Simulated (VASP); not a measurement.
# HoO (Pm-3m) in VASP: further runs

One crystal, HoO, is run at these levels: PBE+U; tasks: single point.

Program: VASP 6.6.1. These are calculated values, not measurements. Logs are shortened: lines on timing, memory, paths and dates and some standing lists are left out, and cuts for length are marked.

### 1 Starting point

It takes space group Pm-3m (No. 221, cubic). Conventional cell: a = 2.757 Å, b = 2.757 Å, c = 2.757 Å, α = 90.00°, β = 90.00°, γ = 90.00°. Ho (site symmetry m-3m) has 8 O at 2.39 Å as nearest neighbours. Around O (site symmetry m-3m) lie 8 Ho at 2.39 Å.

The cell comes from a database or a generator and needn't be the stable form of this composition.

### 2 Single point, PBE+U, collinear spin, ferromagnetic start

The input, INCAR:

```
SYSTEM = HoO
PREC = Accurate
ENCUT = 520
EDIFF = 1E-7
ISMEAR = 0
SIGMA = 0.05
LREAL = .FALSE.
LASPH = .TRUE.
NELM = 150
ALGO = Normal
ISIF = 2
LWAVE = .FALSE.
LCHARG = .FALSE.
ISPIN = 2
MAGMOM = 4 0
LORBIT = 11
LMAXMIX = 6
LDAU = .TRUE.
LDAUTYPE = 2
LDAUL = 3 -1
LDAUU = 4 0
LDAUJ = 0 0
LDAUPRINT = 1
GGA = PE
NBANDS = 24
```

The input, KPOINTS:

```
Automatic mesh
0
G
  7 7 7
  0 0 0
```

The input, POSCAR:

```
HoO
1.0
    2.7574736800      0.0000000000      0.0000000000
    0.0000000000      2.7574736800      0.0000000000
    0.0000000000      0.0000000000      2.7574736800
Ho O
1 1
Direct
    0.0000000000      0.0000000000      0.0000000000
    0.5000000000      0.5000000000      0.5000000000
```

Potentials or basis: VASP PAW PBE potentials, release 64 (Ho, O).

The run is started by

```console
cat potpaw_PBE.64/Ho/POTCAR potpaw_PBE.64/O/POTCAR > POTCAR
mpirun -np 1 vasp_std > vasp.out
```

OUTCAR:

```text
SYSTEM = HoO
   PREC = Accurate
   ENCUT = 520
   EDIFF = 1E-7
   ISMEAR = 0
   LREAL = .FALSE.
   LASPH = .TRUE.
   NELM = 150
   ISIF = 2
   ISPIN = 2
   LORBIT = 11
   GGA = PE

 ion  position               nearest neighbor table
   1  0.000  0.000  0.000-   2 2.39   2 2.39   2 2.39   2 2.39   2 2.39   2 2.39   2 2.39   2 2.39

   2  0.500  0.500  0.500-   1 2.39   1 2.39   1 2.39   1 2.39   1 2.39   1 2.39   1 2.39   1 2.39

  LATTYP: Found a simple cubic cell.
 ALAT       =     2.7574736800

  Lattice vectors:

 A1 = (   2.7574736800,   0.0000000000,   0.0000000000)
 A2 = (   0.0000000000,   2.7574736800,   0.0000000000)
 A3 = (   0.0000000000,   0.0000000000,   2.7574736800)

Analysis of symmetry for initial positions (statically):
=====================================================================
 Subroutine PRICEL returns:
 Original cell was already a primitive cell.

 Routine SETGRP: Setting up the symmetry group for a
 simple cubic supercell.

 Subroutine GETGRP returns: Found 48 space group operations
 (whereof 48 operations were pure point group operations)
 out of a pool of 48 trial point group operations.

The static configuration has the point symmetry O_h .

Analysis of symmetry for dynamics (positions and initial velocities):
=====================================================================
 Subroutine PRICEL returns:
 Original cell was already a primitive cell.

 Routine SETGRP: Setting up the symmetry group for a
 simple cubic supercell.

 Subroutine GETGRP returns: Found 48 space group operations
 (whereof 48 operations were pure point group operations)
 out of a pool of 48 trial point group operations.

The dynamic configuration has the point symmetry O_h .

Analysis of structural, dynamic, and magnetic symmetry:
=====================================================================
 Subroutine PRICEL returns:
 Original cell was already a primitive cell.

 Routine SETGRP: Setting up the symmetry group for a
 simple cubic supercell.

 Subroutine GETGRP returns: Found 48 space group operations
 (whereof 48 operations were pure point group operations)
 out of a pool of 48 trial point group operations.

The overall configuration has the point symmetry O_h .

 Subroutine INISYM returns: Found 48 space group operations
 (whereof 48 operations are pure point group operations),
 and found     1 'primitive' translations

----------------------------------------------------------------------------------------

                                     Primitive cell

  volume of cell :      20.9669

  direct lattice vectors                    reciprocal lattice vectors
     2.757473680  0.000000000  0.000000000     0.362650787  0.000000000  0.000000000
     0.000000000  2.757473680  0.000000000     0.000000000  0.362650787  0.000000000
     0.000000000  0.000000000  2.757473680     0.000000000  0.000000000  0.362650787

  length of vectors
     2.757473680  2.757473680  2.757473680     0.362650787  0.362650787  0.362650787

  position of ions in fractional coordinates (direct lattice)
     0.000000000  0.000000000  0.000000000
     0.500000000  0.500000000  0.500000000

  ion indices of the primitive-cell ions
   primitive index   ion index
                 1           1
                 2           2

----------------------------------------------------------------------------------------

 KPOINTS: Automatic mesh

Automatic generation of k-mesh.
 Grid dimensions read from file:
 generate k-points for:    7    7    7

 Generating k-lattice:

  Cartesian coordinates                     Fractional coordinates (reciprocal lattice)
[... 65 lines left out ...]
   PSTRESS=    0.0 pullay stress
   NELECT =      27.0000    total number of electrons
   NUPDOWN=      -1.0000    fix difference up-down
   EMIN   =  10.00;   EMAX   =-10.00  energy-range for DOS
   EFERMI =   0.00;   METHOD = LEGACY
   ISMEAR =     0;   SIGMA  =   0.05  broadening in eV -4-tet -1-fermi 0-gaus
   EFERMI_NEDOS =   21; number of points for ismear=-14 and -15
   IALGO  =     38    algorithm
   IMIX   =      4    mixing-type and parameters
     AMIX     =   0.40;   BMIX     =  1.00
     AMIX_MAG =   1.60;   BMIX_MAG =  1.00
  volume/ion in A,a.u.               =      10.48        70.75
  Fermi-wavevector in a.u.,A,eV,Ry     =   1.781085  3.365763 43.161282  3.172265
  Thomas-Fermi vector in A             =   2.845747
   LORBIT       =     11    0 simple, 1 ext, 2 COOP (PROOUT), +10 PAW based schemes
 LDA+U is selected, type is set to LDAUTYPE =  2
   angular momentum for each species LDAUL =     3   -1
   U (eV)           for each species LDAUU =   4.0  0.0
   J (eV)           for each species LDAUJ =   0.0  0.0
   GGA     = PE    functional components
   LHFCALC =     F    Hartree Fock is set to
   AEXX    =    0.0000 exact exchange contribution
   IVDW    =     0    specifies the selected vdW correction
   LEPSILON=     F    determine dielectric tensor
   LRPA    =     F    only Hartree local field effects (RPA)
 spin polarized calculation
 Gauss-broadening in eV      SIGMA  =   0.05
  energy-cutoff  :      520.00
  volume of cell :       20.97
 maximum number of plane-waves:       587
 NGX is ok and might be reduce to    24

atom =   1  type =  1  l = 3

 onsite density matrix

spin component  1

  0.9830 -0.0000 -0.0053 -0.0000 -0.0000  0.0000 -0.0000
 -0.0000  1.0022 -0.0000 -0.0000 -0.0000 -0.0000 -0.0000
 -0.0053 -0.0000  0.9858  0.0000 -0.0000  0.0000 -0.0000
 -0.0000 -0.0000  0.0000  0.9789  0.0000  0.0000  0.0000
 -0.0000 -0.0000 -0.0000  0.0000  0.9858  0.0000  0.0053
  0.0000 -0.0000  0.0000  0.0000  0.0000  0.9899 -0.0000
 -0.0000 -0.0000 -0.0000  0.0000  0.0053 -0.0000  0.9830

spin component  2

  0.5631 -0.0000  0.4316  0.0000 -0.0000 -0.0000 -0.0000
 -0.0000  0.9998 -0.0000 -0.0000 -0.0000  0.0000  0.0000
  0.4316 -0.0000  0.3403 -0.0000 -0.0000  0.0000  0.0000
  0.0000 -0.0000 -0.0000  0.8974 -0.0000 -0.0000 -0.0000
 -0.0000 -0.0000 -0.0000 -0.0000  0.3403  0.0000 -0.4316
 -0.0000  0.0000  0.0000 -0.0000  0.0000  0.0060  0.0000
 -0.0000  0.0000  0.0000 -0.0000 -0.4316  0.0000  0.5631

 occupancies and eigenvectors

  o =  0.0060  v =  0.0000  0.0000  0.0000  0.0000  0.0000  0.0000  0.0000  0.0000  0.0000 -0.0000 -0.0000 -0.7884 -0.0742 -0.6107      0.0000  0.0000  0.0000  0.0000  0.0000  0.0000  0.0000  0.0000  0.0000  0.0000  0.0000  0.0000  0.0000  0.0000
  o =  0.0060  v =  0.0000  0.0000  0.0000  0.0000  0.0000  0.0000  0.0000  0.6124  0.0000 -0.7906 -0.0000  0.0000  0.0000  0.0000      0.0000  0.0000  0.0000  0.0000  0.0000  0.0000  0.0000  0.0000  0.0000  0.0000  0.0000  0.0000  0.0000  0.0000
  o =  0.0060  v =  0.0000  0.0000  0.0000  0.0000  0.0000  0.0000  0.0000  0.0000  0.0000  0.0000 -0.0000  0.0587 -0.9972  0.0455      0.0000  0.0000  0.0000  0.0000  0.0000  0.0000  0.0000  0.0000  0.0000  0.0000  0.0000  0.0000  0.0000  0.0000
  o =  0.8974  v =  0.0000  0.0000  0.0000  0.0000  0.0000  0.0000  0.0000 -0.7906  0.0000 -0.6124 -0.0000  0.0000  0.0000  0.0000      0.0000  0.0000  0.0000  0.0000  0.0000  0.0000  0.0000  0.0000  0.0000  0.0000  0.0000  0.0000  0.0000  0.0000
  o =  0.8974  v =  0.0000  0.0000  0.0000  0.0000  0.0000  0.0000  0.0000  0.0000 -0.0000 -0.0000 -0.0272  0.6121 -0.0000 -0.7903      0.0000  0.0000  0.0000  0.0000  0.0000  0.0000  0.0000  0.0000  0.0000  0.0000  0.0000  0.0000  0.0000  0.0000
  o =  0.8974  v =  0.0000  0.0000  0.0000  0.0000  0.0000  0.0000  0.0000  0.0000  0.0000 -0.0000  0.9996  0.0167 -0.0000 -0.0215      0.0000  0.0000  0.0000  0.0000  0.0000  0.0000  0.0000  0.0000  0.0000  0.0000  0.0000  0.0000  0.0000  0.0000
  o =  0.9789  v =  0.0010  0.0000  0.0008  0.9907  0.0835 -0.0000 -0.1078  0.0000  0.0000  0.0000  0.0000  0.0000  0.0000  0.0000      0.0000  0.0000  0.0000  0.0000  0.0000  0.0000  0.0000  0.0000  0.0000  0.0000  0.0000  0.0000  0.0000  0.0000
  o =  0.9789  v = -0.0022 -0.0000 -0.0017 -0.1364  0.6066 -0.0000 -0.7832  0.0000  0.0000  0.0000  0.0000  0.0000  0.0000  0.0000      0.0000  0.0000  0.0000  0.0000  0.0000  0.0000  0.0000  0.0000  0.0000  0.0000  0.0000  0.0000  0.0000  0.0000
  o =  0.9789  v =  0.7906 -0.0000  0.6124 -0.0016  0.0016 -0.0000 -0.0020  0.0000  0.0000  0.0000  0.0000  0.0000  0.0000  0.0000      0.0000  0.0000  0.0000  0.0000  0.0000  0.0000  0.0000  0.0000  0.0000  0.0000  0.0000  0.0000  0.0000  0.0000
  o =  0.9899  v =  0.6124  0.0000 -0.7906 -0.0000 -0.0005 -0.0001 -0.0004  0.0000  0.0000  0.0000  0.0000  0.0000  0.0000  0.0000      0.0000  0.0000  0.0000  0.0000  0.0000  0.0000  0.0000  0.0000  0.0000  0.0000  0.0000  0.0000  0.0000  0.0000
  o =  0.9899  v =  0.0004  0.0000 -0.0005  0.0000  0.7896 -0.0489  0.6116  0.0000  0.0000  0.0000  0.0000  0.0000  0.0000  0.0000      0.0000  0.0000  0.0000  0.0000  0.0000  0.0000  0.0000  0.0000  0.0000  0.0000  0.0000  0.0000  0.0000  0.0000
  o =  0.9899  v = -0.0001 -0.0000  0.0001 -0.0000 -0.0386 -0.9988 -0.0299  0.0000  0.0000  0.0000  0.0000  0.0000  0.0000  0.0000      0.0000  0.0000  0.0000  0.0000  0.0000  0.0000  0.0000  0.0000  0.0000  0.0000  0.0000  0.0000  0.0000  0.0000
  o =  0.9998  v =  0.0000  0.0000  0.0000  0.0000  0.0000  0.0000  0.0000  0.0000  1.0000 -0.0000 -0.0000  0.0000  0.0000  0.0000      0.0000  0.0000  0.0000  0.0000  0.0000  0.0000  0.0000  0.0000  0.0000  0.0000  0.0000  0.0000  0.0000  0.0000
  o =  1.0022  v =  0.0000 -1.0000 -0.0000  0.0000  0.0000  0.0000  0.0000  0.0000  0.0000  0.0000  0.0000  0.0000  0.0000  0.0000      0.0000  0.0000  0.0000  0.0000  0.0000  0.0000  0.0000  0.0000  0.0000  0.0000  0.0000  0.0000  0.0000  0.0000

 number of electron      26.9999999 magnetization       3.1843018

 Free energy of the ion-electron system (eV)
  ---------------------------------------------------
  ext. energy  EPLUGINS =         0.00000000
  ---------------------------------------------------
  free energy    TOTEN  =       -14.29313933 eV

  energy without entropy =      -14.29057808  energy(sigma->0) =      -14.29185871

 E-fermi :   7.4052     XC(G=0): -13.8038

 val. band max:        7.3931665859   @ k =   0.2857   0.2857   0.0000
 cond. band min:       7.4069272510   @ k =   0.4286   0.4286   0.0000
 fundamental gap:      0.0137606651
 Fermi energy:         7.4051805943

 spin component 1

 k-point     1 :       0.0000    0.0000    0.0000
  band No.  band energies     occupation
      1     -40.3799      1.00000
      2     -14.3387      1.00000
      3     -14.3387      1.00000
      4     -14.3387      1.00000
      5     -13.3407      1.00000
      6       3.0965      1.00000
[... 529 lines left out ...]
     23      25.0054      0.00000
     24      33.7297      0.00000
 Fermi energy:         7.4051805943

 spin component 2

 k-point     1 :       0.0000    0.0000    0.0000
  band No.  band energies     occupation
      1     -39.0156      1.00000
      2     -13.3132      1.00000
      3     -13.3131      1.00000
      4     -13.3131      1.00000
      5     -13.2910      1.00000
      6       3.3723      1.00000
[... 529 lines left out ...]
     23      25.5607      0.00000
     24      33.8436      0.00000

------------------------ aborting loop because EDIFF is reached ----------------------------------------

  FORCE on cell =-STRESS in cart. coord.  units (eV):
  Direction    XX          YY          ZZ          XY          YZ          ZX
  --------------------------------------------------------------------------------------
  -------------------------------------------------------------------------------------
  Total        7.3217092      7.3217092      7.3217092      0.0000000      0.0000000     -0.0000000
  in kB      559.4856190    559.4856190    559.4856190      0.0000000      0.0000000     -0.0000000
  external PRESSURE =     559.4856190 kB  Pullay stress =       0.0000000 kB

 VOLUME and BASIS-vectors are now :
 -----------------------------------------------------------------------------
  energy-cutoff  :      520.00
  volume of cell :       20.97
      direct lattice vectors                 reciprocal lattice vectors
     2.757473680  0.000000000  0.000000000     0.362650787  0.000000000  0.000000000
     0.000000000  2.757473680  0.000000000     0.000000000  0.362650787  0.000000000
     0.000000000  0.000000000  2.757473680     0.000000000  0.000000000  0.362650787

 POSITION                                       TOTAL-FORCE (eV/Angst)
 -----------------------------------------------------------------------------------
      0.00000      0.00000      0.00000         0.000000      0.000000      0.000000
      1.37874      1.37874      1.37874         0.000000      0.000000      0.000000
 -----------------------------------------------------------------------------------
    total drift:                                0.000000      0.000000     -0.000000

  FREE ENERGIE OF THE ION-ELECTRON SYSTEM (eV)
  ---------------------------------------------------
  free  energy   TOTEN  =       -14.2931393342 eV

  energy  without entropy=      -14.2905780813  energy(sigma->0) =      -14.29185871

 total charge

# of ion       s       p       d       f       tot
--------------------------------------------------
    1        2.061   5.814   0.605  10.605  19.085
    2        1.559   3.541   0.000   0.000   5.100
--------------------------------------------------
tot          3.620   9.354   0.605  10.605  24.185

 magnetization (x)

# of ion       s       p       d       f       tot
--------------------------------------------------
    1       -0.001  -0.030  -0.027   3.197   3.140
    2       -0.002  -0.001   0.000   0.000  -0.003
--------------------------------------------------
tot         -0.002  -0.030  -0.027   3.197   3.137
```

It took 34 s on 1 thread of AMD EPYC 9R45 (Zen 5), shared host; peak memory 0.14 GiB.

Results:

| Property | Result |
| --- | --- |
| Free energy | -14.2931 eV |
| Pressure | 55.9 GPa |
| Band gap on the k mesh | none (metal or under the smearing width) |
| Net moment | 3.18 μB per cell |
| Site moments | Ho +3.14; O -0.00 μB |
| Valence electrons inside the program's atomic spheres | Ho 19.09; O 5.10 |

Eigenvalues of the final occupation matrices:
| site | spin | trace | eigenvalues |
| --- | --- | --- | --- |
| site 1 f | 1 | 6.91 | 0.98 0.98 0.98 0.99 0.99 0.99 1.00 |
| site 1 f | 2 | 3.71 | 0.01 0.01 0.01 0.90 0.90 0.90 1.00 |

Caveat: the magnetic or orbital state may not be the lowest; the pressure on the cell as given is tens of GPa; spin-orbit coupling is left out, which moves the levels of the heavy elements.

### 3 Single point, PBE+U, collinear spin, antiferromagnetic start

This run uses another cell than the first one: it holds 4 atoms, not 2.

The input, INCAR:

```
ALGO = Normal
EDIFF = 1E-6
ENCUT = 520
GGA = PE
ISIF = 2
ISMEAR = 0
ISPIN = 2
LASPH = True
LCHARG = False
LDAU = True
LDAUJ = 0 0
LDAUL = 3 -1
LDAUPRINT = 1
LDAUTYPE = 2
LDAUU = 4 0
LMAXMIX = 6
LORBIT = 11
LREAL = False
LWAVE = False
MAGMOM = 4 -4 0 0
NBANDS = 39
NELM = 150
PREC = Accurate
SIGMA = 0.05
```

The input, KPOINTS:

```
k-points
0
Gamma
  6 6 6
```

The input, POSCAR:

```
HoO
1.0
    0.0000000000      2.7574736800      2.7574736800
    2.7574736800      0.0000000000      2.7574736800
    2.7574736800      2.7574736800      0.0000000000
Ho O
2 2
Direct
    0.0000000000      0.0000000000      0.0000000000
    0.5000000000      0.5000000000      0.5000000000
    0.2500000000      0.2500000000      0.2500000000
    0.7500000000      0.7500000000      0.7500000000
```

Potentials or basis: VASP PAW PBE potentials, release 64 (Ho, O).

The run is started by

```console
cat potpaw_PBE.64/Ho/POTCAR potpaw_PBE.64/O/POTCAR > POTCAR
mpirun -np 1 vasp_std > vasp.out
```

Run time: 2.5 min. Hardware: 1 thread of AMD EPYC 9R45 (Zen 5), shared host; peak memory 0.19 GiB.

It converged, with:

| Quantity | Value |
| --- | --- |
| Free energy | -28.6014 eV |
| Pressure | 56.0 GPa |
| Band gap on the k mesh | none (metal or under the smearing width) |
| Net moment | 0.00 μB per cell |
| Site moments | Ho +3.22, -3.22; O +0.00 μB |
| Valence electrons inside the program's atomic spheres | Ho 19.08; O 5.10 |

Levels at points of the mesh, in eV from the Fermi level:
Spin up:
```
           k point  band 23  band 24  band 25  band 26  band 27  band 28  band 29  band 30  band 31  band 32
(0.00, 0.00, 0.00)    -2.01    -1.38    -1.38    -0.86     0.06     0.06     0.06     4.01     4.41     4.41
(0.50, 0.00, 0.00)    -2.02    -0.80    -0.37    -0.37    -0.28     4.19     4.19     4.42     4.74     4.74
(0.50, 0.50, 0.00)    -1.93    -0.51    -0.15    -0.15    -0.13     0.29     0.90     2.29     4.02     4.43
```
Spin down:
```tsv
k point	band 23	band 24	band 25	band 26	band 27	band 28	band 29	band 30	band 31	band 32
(0.00, 0.00, 0.00)	-2.01	-1.38	-1.38	-0.86	0.06	0.06	0.06	4.01	4.41	4.41
(0.50, 0.00, 0.00)	-2.02	-0.80	-0.37	-0.37	-0.28	4.19	4.19	4.42	4.74	4.74
(0.50, 0.50, 0.00)	-1.93	-0.51	-0.15	-0.15	-0.13	0.29	0.90	2.29	4.02	4.43
```

Eigenvalues of the final occupation matrices:
| site | spin | trace | eigenvalues |
| --- | --- | --- | --- |
| site 1 f | 1 | 6.91 | 0.98 0.98 0.98 0.99 0.99 0.99 1.00 |
| site 1 f | 2 | 3.71 | 0.01 0.01 0.01 0.90 0.90 0.90 1.00 |
| site 2 f | 1 | 3.71 | 0.01 0.01 0.01 0.90 0.90 0.90 1.00 |
| site 2 f | 2 | 6.91 | 0.98 0.98 0.98 0.99 0.99 0.99 1.00 |

Caveat: the magnetic or orbital state may not be the lowest; the pressure on the cell as given is tens of GPa; spin-orbit coupling is left out, which moves the levels of the heavy elements. The state reached can hang on the start; a lower one may exist.

### 4 Single point, PBE+U, collinear spin, zero start

The input, INCAR:

```
PREC = Accurate ; ENCUT = 520
EDIFF = 1E-6 ; ISMEAR = 0
SIGMA = 0.05 ; LREAL = F
LASPH = T ; NELM = 100
ALGO = Fast ; ISIF = 2
LWAVE = F ; LCHARG = F
ISPIN = 2 ; MAGMOM = 0 0
LORBIT = 11 ; LMAXMIX = 6
LDAU = T ; LDAUTYPE = 2
LDAUL = 3 -1 ; LDAUU = 4 0
LDAUJ = 0 0 ; LDAUPRINT = 1
GGA = PE ; NBANDS = 24
```

The input, KPOINTS:

```
Automatic mesh
0
Gamma
  7 7 7
```

The input, POSCAR:

```
HoO
1.0
    2.7574736800      0.0000000000      0.0000000000
    0.0000000000      2.7574736800      0.0000000000
    0.0000000000      0.0000000000      2.7574736800
Ho O
1 1
Direct
    0.0000000000      0.0000000000      0.0000000000
    0.5000000000      0.5000000000      0.5000000000
```

The run is started by

```console
cat potpaw_PBE.64/Ho/POTCAR potpaw_PBE.64/O/POTCAR > POTCAR
mpirun -np 1 vasp_std > vasp.out
```

Run time: 35 s. Hardware: 1 thread of AMD EPYC 9R45 (Zen 5), shared host; peak memory 0.14 GiB.

Results (log left out):

```
Free energy                                           : -10.3978 eV
Pressure                                              : 48.0 GPa
Band gap on the k mesh                                : none (metal or under the smearing width)
Net moment                                            : 0.00 μB per cell
Valence electrons inside the program's atomic spheres : Ho 19.08; O 5.09
```

Levels at points of the mesh, in eV from the Fermi level:
Spin up:
| k point | band 9 | band 10 | band 11 | band 12 | band 13 | band 14 | band 15 | band 16 | band 17 | band 18 |
| --- | --- | --- | --- | --- | --- | --- | --- | --- | --- | --- |
| (0.00, 0.00, 0.00) | -1.46 | -1.46 | -1.46 | -0.89 | -0.89 | 0.37 | 0.37 | 0.40 | 2.47 | 4.44 |
Spin down:
| k point | band 9 | band 10 | band 11 | band 12 | band 13 | band 14 | band 15 | band 16 | band 17 | band 18 |
| --- | --- | --- | --- | --- | --- | --- | --- | --- | --- | --- |
| (0.00, 0.00, 0.00) | -1.46 | -1.46 | -1.46 | -0.89 | -0.89 | 0.37 | 0.38 | 0.52 | 2.47 | 4.46 |

Eigenvalues of the final occupation matrices:
```tsv
site	spin	trace	eigenvalues
site 1 f	1	5.33	0.03 0.78 0.78 0.78 0.98 0.99 0.99
site 1 f	2	5.33	0.03 0.78 0.78 0.78 0.98 0.99 0.99
```

Caveat: the magnetic or orbital state may not be the lowest; the pressure on the cell as given is tens of GPa; spin-orbit coupling is left out, which moves the levels of the heavy elements.

[end of part 1 of 2]
